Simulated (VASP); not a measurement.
## Nb(111): what the settings do to the work function

Wanted: the error that each setting leaves in the work function or ionisation potential of Nb(111).

Program: VASP 6.6.1. Level of theory: PBE; plane waves and PAW (Nb_pv), in the first sound run; inputs show where later runs differ. Results are calculated unless marked as measured.

## (1) The starting structure

The cell holds 11 atoms: 11 Nb. Cell: a = 4.667 Å, b = 4.667 Å, c = 27.526 Å, α = 90.0°, β = 90.0°, γ = 60.0°. Vacuum lies along c.

## (2) The base run

The base run sets the number that all others are held against.

Contents of INCAR:

```
SYSTEM = Nb
PREC = Normal
ENCUT = 350
EDIFF = 1E-06
NELM = 120
ISMEAR = 1
SIGMA = 0.1
LREAL = .FALSE.
ALGO = Normal
GGA = PE
NBANDS = 75
LORBIT = 11
LWAVE = .FALSE.
LCHARG = .FALSE.
KPAR = 4
IDIPOL = 3
LDIPOL = .TRUE.
DIPOL = 0.5 0.5 0.5
LVHAR = .TRUE.
LVACPOTAV = .TRUE.
NEDOS = 1500
```

Contents of POSCAR:

```
Nb
1.0
    4.6669047558      0.0000000000      0.0000000000
    2.3334523779      4.0416580756      0.0000000000
    0.0000000000      0.0000000000     27.5262794416
Nb
11
Direct
    0.6666666667      0.6666666667      0.3269602788
    0.0000000000      0.0000000000      0.3615682230
    0.3333333333      0.3333333333      0.3961761673
    0.6666666667      0.6666666667      0.4307841115
    0.0000000000      0.0000000000      0.4653920558
    0.3333333333      0.3333333333      0.5000000000
    0.6666666667      0.6666666667      0.5346079442
    0.0000000000      0.0000000000      0.5692158885
    0.3333333333      0.3333333333      0.6038238327
    0.6666666667      0.6666666667      0.6384317770
    0.0000000000      0.0000000000      0.6730397212
```

Contents of KPOINTS:

```
Automatic mesh
0
Gamma
6 6 1
0 0 0
```

PAW data sets: Nb_pv (PBE family, release 64).

The run is started by

```
mpirun -np 4 vasp_std
```

Log:

```text
[banner, memory and clock lines left out]
running    4 mpi-ranks, on    1 nodes
 distrk:  each k-point on    1 cores,    4 groups
 distr:  one band on    1 cores,    1 groups

 POSCAR found type information on POSCAR Nb
 POSCAR found :  1 types and      11 ions
 LDA part: xc-table for (Slater+PW92), standard interpolation
 POSCAR, INCAR and KPOINTS ok, starting setup
 FFT: planning ... GRIDC
 FFT: planning ... GRID_SOFT
 FFT: planning ... GRID
 WAVECAR not read
 entering main loop
       N       E                     dE             d eps       ncg     rms          rms(c)
DAV:   1     0.118664868159E+04    0.11866E+04   -0.53407E+04  1386   0.111E+03
DAV:   2    -0.175850829562E+02   -0.12042E+04   -0.11647E+04  1137   0.616E+02
DAV:   3    -0.110375386183E+03   -0.92790E+02   -0.87963E+02  1644   0.140E+02
DAV:   4    -0.117641480298E+03   -0.72661E+01   -0.70342E+01  1580   0.403E+01
DAV:   5    -0.118080455948E+03   -0.43898E+00   -0.43204E+00  1788   0.871E+00    0.544E+01
DAV:   6    -0.154490649685E+03   -0.36410E+02   -0.28570E+02  1652   0.785E+01    0.352E+01
DAV:   7    -0.149519082863E+03    0.49716E+01   -0.71142E+02  1652   0.104E+02    0.230E+01
DAV:   8    -0.111081998108E+03    0.38437E+02   -0.16734E+02  1716   0.498E+01    0.204E+01
DAV:   9    -0.108843689364E+03    0.22383E+01   -0.18920E+01  1540   0.244E+01    0.162E+01
DAV:  10    -0.106414965015E+03    0.24287E+01   -0.59603E+00  1684   0.915E+00    0.120E+01
DAV:  11    -0.106122782252E+03    0.29218E+00   -0.44657E-01  1540   0.448E+00    0.105E+01
DAV:  12    -0.106061348009E+03    0.61434E-01   -0.50682E-02  1628   0.141E+00    0.999E+00
DAV:  13    -0.106036741695E+03    0.24606E-01   -0.49797E-03  1700   0.398E-01    0.989E+00
DAV:  14    -0.106027779201E+03    0.89625E-02   -0.49554E-04  1836   0.106E-01    0.986E+00
DAV:  15    -0.104981415694E+03    0.10464E+01   -0.13244E+00  1588   0.625E+00    0.530E+00
DAV:  16    -0.104797072827E+03    0.18434E+00   -0.79538E-01  1628   0.416E+00    0.254E+00
DAV:  17    -0.104809786443E+03   -0.12714E-01   -0.82047E-02  1420   0.187E+00    0.196E+00
DAV:  18    -0.104811674353E+03   -0.18879E-02   -0.45732E-03  1764   0.416E-01    0.176E+00
DAV:  19    -0.104810244651E+03    0.14297E-02   -0.15618E-02  1660   0.714E-01    0.904E-01
DAV:  20    -0.104808649980E+03    0.15947E-02   -0.10519E-02  1708   0.740E-01    0.560E-01
DAV:  21    -0.104808434776E+03    0.21520E-03   -0.29914E-03  1860   0.380E-01    0.734E-01
DAV:  22    -0.104809681226E+03   -0.12465E-02   -0.11020E-03  1684   0.203E-01    0.843E-01
DAV:  23    -0.104806633869E+03    0.30474E-02   -0.38040E-03  1620   0.433E-01    0.516E-01
DAV:  24    -0.104805980462E+03    0.65341E-03   -0.20506E-03  1852   0.219E-01    0.291E-01
DAV:  25    -0.104805884869E+03    0.95593E-04   -0.34623E-04  1540   0.115E-01    0.144E-01
DAV:  26    -0.104806019775E+03   -0.13491E-03   -0.59437E-04  1668   0.116E-01    0.919E-02
DAV:  27    -0.104806188797E+03   -0.16902E-03   -0.44530E-04  1604   0.147E-01    0.936E-02
DAV:  28    -0.104806402029E+03   -0.21323E-03   -0.17311E-04  1548   0.566E-02    0.949E-02
DAV:  29    -0.104806443140E+03   -0.41111E-04   -0.13808E-04  1556   0.652E-02    0.270E-02
DAV:  30    -0.104806505839E+03   -0.62699E-04   -0.32008E-05  1588   0.423E-02    0.233E-02
DAV:  31    -0.104806567328E+03   -0.61489E-04   -0.41539E-05  1428   0.329E-02    0.147E-02
DAV:  32    -0.104806591870E+03   -0.24542E-04   -0.57816E-06  1196   0.126E-02    0.142E-02
DAV:  33    -0.104806609811E+03   -0.17941E-04   -0.31722E-06   972   0.131E-02    0.933E-03
DAV:  34    -0.104806618881E+03   -0.90693E-05   -0.30336E-06  1012   0.841E-03    0.682E-03
DAV:  35    -0.104806624689E+03   -0.58082E-05   -0.64992E-07   844   0.458E-03    0.369E-03
DAV:  36    -0.104806626098E+03   -0.14088E-05   -0.45484E-07   764   0.418E-03    0.387E-03
DAV:  37    -0.104806629334E+03   -0.32365E-05   -0.30316E-07   796   0.408E-03    0.358E-03
DAV:  38    -0.104806636561E+03   -0.72265E-05   -0.54357E-07   836   0.419E-03    0.147E-03
DAV:  39    -0.104806638202E+03   -0.16411E-05   -0.13221E-07   756   0.314E-03    0.263E-03
DAV:  40    -0.104806638637E+03   -0.43524E-06   -0.12248E-07   796   0.196E-03
|                                                                             |
|           W    W    AA    RRRRR   N    N  II  N    N   GGGG   !!!           |
|           W    W   A  A   R    R  NN   N  II  NN   N  G    G  !!!           |
|           W    W  A    A  R    R  N N  N  II  N N  N  G       !!!           |
|           W WW W  AAAAAA  RRRRR   N  N N  II  N  N N  G  GGG   !            |
|           WW  WW  A    A  R   R   N   NN  II  N   NN  G    G                |
|           W    W  A    A  R    R  N    N  II  N    N   GGGG   !!!           |
|                                                                             |
|     Did not find any points to average over, which means that no vacuum     |
|     field-free region was found. Please increase the size of  your cell     |
|     in the dimension of the dipole correction to obtain accurate            |
|     workfunction values.                                                    |
|                                                                             |

   1 F= -.10480664E+03 E0= -.10480753E+03  d E =0.268011E-02
```

Wall time 58 s (4 MPI ranks of Intel Xeon 6975P-C (Granite Rapids), shared host); peak memory 1.2 GiB.

The logs omit lines about the potential files and the build; timing stands in the text.

From OUTCAR (step 2):

```text
ion  position               nearest neighbor table
   1  0.667  0.667  0.327-   4 2.86   2 2.86   2 2.86   2 2.86   3 3.30   3 3.30   3 3.30
   2  0.000  0.000  0.362-   1 2.86   1 2.86   1 2.86   3 2.86   3 2.86   3 2.86   5 2.86   4 3.30
                             4 3.30   4 3.30
   3  0.333  0.333  0.396-   6 2.86   4 2.86   4 2.86   4 2.86   2 2.86   2 2.86   2 2.86   1 3.30
                             5 3.30   1 3.30   5 3.30   5 3.30   1 3.30
   4  0.667  0.667  0.431-   7 2.86   1 2.86   3 2.86   3 2.86   3 2.86   5 2.86   5 2.86   5 2.86
                             6 3.30   2 3.30   6 3.30   2 3.30   2 3.30   6 3.30
   5  0.000  0.000  0.465-   8 2.86   6 2.86   6 2.86   6 2.86   4 2.86   4 2.86   4 2.86   2 2.86
                             7 3.30   7 3.30   7 3.30   3 3.30   3 3.30   3 3.30
   6  0.333  0.333  0.500-   3 2.86   9 2.86   7 2.86   5 2.86   7 2.86   5 2.86   5 2.86   7 2.86
                             4 3.30   8 3.30   4 3.30   8 3.30   8 3.30   4 3.30
   7  0.667  0.667  0.535-   4 2.86   6 2.86   6 2.86   6 2.86   8 2.86   8 2.86   8 2.86  10 2.86
                             5 3.30   5 3.30   5 3.30   9 3.30   9 3.30   9 3.30
   8  0.000  0.000  0.569-   5 2.86  11 2.86   9 2.86   9 2.86   9 2.86   7 2.86   7 2.86   7 2.86
                             6 3.30  10 3.30   6 3.30  10 3.30   6 3.30  10 3.30
   9  0.333  0.333  0.604-   6 2.86   8 2.86   8 2.86   8 2.86  10 2.86  10 2.86  10 2.86  11 3.30
                             7 3.30   7 3.30  11 3.30  11 3.30   7 3.30
  10  0.667  0.667  0.638-  11 2.86  11 2.86  11 2.86   9 2.86   9 2.86   9 2.86   7 2.86   8 3.30
                             8 3.30   8 3.30
  11  0.000  0.000  0.673-   8 2.86  10 2.86  10 2.86  10 2.86   9 3.30   9 3.30   9 3.30

  LATTYP: Found a hexagonal cell.
 ALAT       =     4.6669047558
 C/A-ratio  =     5.8981875315

 Subroutine GETGRP returns: Found 12 space group operations
 (whereof  6 operations were pure point group operations)

The static configuration has the point symmetry C_3v.
 The point group associated with its full space group is D_3d.

 Found      7 irreducible k-points:

   k-points           NKPTS =      7   k-points in BZ     NKDIM =      7   number of bands    NBANDS=     75

   dimension x,y,z NGX =    24 NGY =   24 NGZ =  126
   dimension x,y,z NGXF=    48 NGYF=   48 NGZF=  252

   ENCUT  =  350.0 eV  25.72 Ry    5.07 a.u.   7.12  7.12 41.99*2*pi/ulx,y,z

   NELECT =     121.0000    total number of electrons

 k-points in reciprocal lattice and weights: Automatic mesh
   0.00000000  0.00000000  0.00000000       0.028
   0.16666667  0.00000000  0.00000000       0.167
   0.33333333  0.00000000  0.00000000       0.167
   0.50000000  0.00000000  0.00000000       0.083
   0.33333333  0.16666667  0.00000000       0.167
   0.50000000  0.16666667  0.00000000       0.333
  -0.33333333  0.33333333  0.00000000       0.056

 dipolmoment           0.000000      0.000000     -0.000000 electrons x Angstroem

 average (electrostatic) potential at core
       1 -40.7948       2 -40.1455       3 -40.3809       4 -40.1248       5 -40.0725
       6 -40.1367       7 -40.0725       8 -40.1248       9 -40.3809      10 -40.1455
      11 -40.7948

 E-fermi :  -0.0921

 k-point     1 :       0.0000    0.0000    0.0000
  band No.  band energies     occupation
    ...
     58      -0.6645      2.00000
     59      -0.5080      2.00000
     60      -0.5080      2.00000
     61      -0.3815      2.00033
     62      -0.3815      2.00033
     63       0.0363     -0.06992
     64       0.0363     -0.06992
     65       0.0680     -0.04605
     66       0.0996     -0.02073
     67       0.9747     -0.00000
    ...

 k-point     2 :       0.1667    0.0000    0.0000
  band No.  band energies     occupation
    ...
     57      -0.5154      2.00000
     58      -0.3531      2.00140
     59      -0.3222      2.00537
     60      -0.2838      2.02069
     61      -0.1370      1.68136
     62      -0.0249      0.10082
     63       0.0410     -0.06794
     64       0.1225     -0.00968
     65       0.2447     -0.00002
     66       0.5111     -0.00000
    ...

 k-point     3 :       0.3333    0.0000    0.0000
  band No.  band energies     occupation
    ...
     56      -0.4730      2.00000
     57      -0.4430      2.00001
     58      -0.3970      2.00014
     59      -0.3442      2.00211
     60      -0.0952      1.05308
     61       0.1614     -0.00198
     62       0.1670     -0.00153
     63       0.4253     -0.00000
     64       0.5065     -0.00000
     65       0.5998     -0.00000
    ...

  Total       -5.5641165     -5.5641165     -6.5060163      0.0000000      0.0000000      0.0000000
  in kB      -17.1700190    -17.1700190    -20.0765789      0.0000000      0.0000000      0.0000000
  external PRESSURE =     -18.1388723 kB  Pullay stress =       0.0000000 kB

  energy-cutoff  :      350.00
  volume of cell :      519.20
      direct lattice vectors                 reciprocal lattice vectors
     4.666904756  0.000000000  0.000000000     0.214274782 -0.123711603  0.000000000
     2.333452378  4.041658076  0.000000000     0.000000000  0.247423206  0.000000000
     0.000000000  0.000000000 27.526279442     0.000000000  0.000000000  0.036328920

 POSITION                                       TOTAL-FORCE (eV/Angst)
 -----------------------------------------------------------------------------------
      4.66690      2.69444      9.00000         0.000000      0.000000      1.532984
      0.00000      0.00000      9.95263         0.000000      0.000000      0.089352
      2.33345      1.34722     10.90526         0.000000      0.000000     -1.098618
      4.66690      2.69444     11.85788         0.000000      0.000000     -0.522700
      0.00000      0.00000     12.81051         0.000000      0.000000     -0.406397
      2.33345      1.34722     13.76314         0.000000      0.000000      0.000000
      4.66690      2.69444     14.71577         0.000000     -0.000000      0.406397
      0.00000      0.00000     15.66840        -0.000000      0.000000      0.522700
      2.33345      1.34722     16.62102        -0.000000      0.000000      1.098618
      4.66690      2.69444     17.57365        -0.000000      0.000000     -0.089352
      0.00000      0.00000     18.52628        -0.000000     -0.000000     -1.532984
 -----------------------------------------------------------------------------------
    total drift:                               -0.000000     -0.000000     -0.000000

  FREE ENERGIE OF THE ION-ELECTRON SYSTEM (eV)
  ---------------------------------------------------
  free  energy   TOTEN  =      -104.8066386370 eV

  energy  without entropy=     -104.8093187424  energy(sigma->0) =     -104.80753201

 vacuum level on the upper side and lower side of the slab         3.274         3.274

 total charge
# of ion       s       p       d       tot
------------------------------------------
    1        0.388   6.090   3.017   9.495
    2        0.431   6.207   3.130   9.768
    3        0.412   6.284   3.022   9.718
    4        0.419   6.317   3.088   9.824
    5        0.425   6.301   3.114   9.840
    6        0.433   6.314   3.083   9.830
    7        0.425   6.301   3.114   9.840
    8        0.419   6.317   3.088   9.824
    9        0.412   6.284   3.022   9.718
   10        0.431   6.207   3.130   9.768
   11        0.388   6.090   3.017   9.495
--------------------------------------------------
tot          4.584  68.710  33.827 107.121

[... 3 further parts left out ...]
```

This run has no spin polarisation. Its electron count is odd, so without a moment it is a metal by construction.

Numbers from this step:

* electronic cycles: 40
* electrons: 121
* free energy (TOTEN): -104.8066 eV
* energy at zero smearing: -104.8075 eV
* Fermi energy: -0.0921 eV
* metallic: yes
* dipole moment: 0, 0, 0 e·Å
* vacuum levels: 3.274, 3.274 eV
* work functions of the upper and lower face: 3.366, 3.366 eV
* highest filled level below the vacuum: 3.366 eV

Zero at the Fermi level. The planar average of the electrostatic potential by height:

height (Å), planar average of the electrostatic potential (eV) and a bar from the least value:
```
        0       3.37 ##############################
        1       3.37 ##############################
        2       3.37 ##############################
        3       3.37 ##############################
        4       3.37 ##############################
        5       3.36 ##############################
        6       3.34 ##############################
        7       3.10 #############################
        8       1.09 ######################
        9      -3.46 ######
       10      -5.03 
       11      -5.08 
       12      -5.01 
       13      -5.02 
       14      -5.00 
       15      -4.97 
       16      -5.02 
       17      -4.92 #
       18      -4.85 #
       19      -1.23 ##############
       20       2.55 ###########################
       21       3.27 ##############################
       22       3.36 ##############################
       23       3.37 ##############################
       24       3.37 ##############################
       25       3.37 ##############################
       26       3.37 ##############################
       27       3.37 ##############################
```

Density of states in the PAW spheres, an atom over height of the layer and energy from the Fermi level.

Ten even steps from '0' (0.00 states/eV) to '9' (2.14 states/eV), each cell a mean:
```
52211211225
85455555458
96565556569
77545554577
45446664454
56666666665
33442324433
24443334442
23555555532
12334443321
01122222110
00000000000
00000000000
00000000000
00000000000
00000000000
00000000000
00000000000
00000000000
00000000000
00000000000
00000000000
```
Columns: height of the layer (Å) from 9 to 18.5 (not evenly spaced); rows upwards: energy from the Fermi level (eV) from -7.9 to 0.5.

Force by atom:

```csv
atom,x (eV/Å),y (eV/Å),z (eV/Å),size
Nb1,0.00,0.00,1.53,1.53
Nb2,0.00,0.00,0.09,0.09
Nb3,0.00,0.00,-1.10,1.10
Nb4,0.00,0.00,-0.52,0.52
Nb5,0.00,0.00,-0.41,0.41
Nb6,0.00,0.00,0.00,0.00
Nb7,0.00,0.00,0.41,0.41
Nb8,0.00,0.00,0.52,0.52
Nb9,0.00,0.00,1.10,1.10
Nb10,0.00,0.00,-0.09,0.09
Nb11,0.00,0.00,-1.53,1.53
```

The highest filled level lies 3.37 eV below the vacuum at the upper face.

The map of layer states is cut here 0.5 eV above the Fermi level, so it leaves out the states above that.

[end of part 1 of 5]

[Lines on the potential files, build, host, timing and source positions are cut from VASP's logs without a mark.]

[Logs are printed without paths, hosts, clocks, repeated set-up lines and the standing remarks that a program may print on its own settings, such as how far it seeks lower states.]

[Hosts, paths, dates, database ids (printed as entryN), source tags and the programs' standing remarks are cut or masked in the printed files.]

[Runs that stopped without an error message from VASP are left out.]

[In band tables of VASP the shares of atoms and orbitals are scaled to a sum of 1 inside the atoms' spheres.]
